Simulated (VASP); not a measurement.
TePb2Se, 4 atoms in the cell. It takes space group R-3m (No. 166, trigonal). The conventional cell has a = 4.394 Å, b = 4.394 Å, c = 21.518 Å, α = 90.00°, β = 90.00°, γ = 120.00°. Pb (site symmetry 3m) is surrounded by 3 Se at 3.04 Å and 3 Te at 3.18 Å. Te (site symmetry -3m) has 6 Pb at 3.18 Å as nearest neighbours. Se (site symmetry -3m) has 6 Pb at 3.04 Å as nearest neighbours. The cell comes from a database or a generator and needn't be the stable form of this composition.

```yaml
Program: VASP 6.6.1
Task: band structure
Functional: LDA
Potentials_or_basis: VASP PAW LDA potentials, release 64 (Pb_d, Te, Se)
Cutoff: 520 eV
k_mesh: 9 × 9 × 9
Occupations: gaussian, width 0.02 eV
Spin: no spin polarisation
Further_INCAR_settings: ALGO = Normal; EDIFF = 1e-07; NBANDS = 28
```

Potentials or basis: VASP PAW LDA potentials, release 64 (Pb_d, Te, Se).

Launch:

```console
$ cat potpaw_LDA.64/Pb_d/POTCAR potpaw_LDA.64/Te/POTCAR potpaw_LDA.64/Se/POTCAR > POTCAR
$ mpirun -np 1 vasp_std > vasp.out
```

Hardware: 1 thread of Intel(R) Xeon(R) 6975P-C (Granite Rapids), with other jobs on the host.

Q: Estimate the wall time of this run.

A: Wall time 4.9 min on 1 thread of Intel(R) Xeon(R) 6975P-C (Granite Rapids) (shared host), peak memory 0.54 GiB. Counts: scf iterations 35, k points 85.
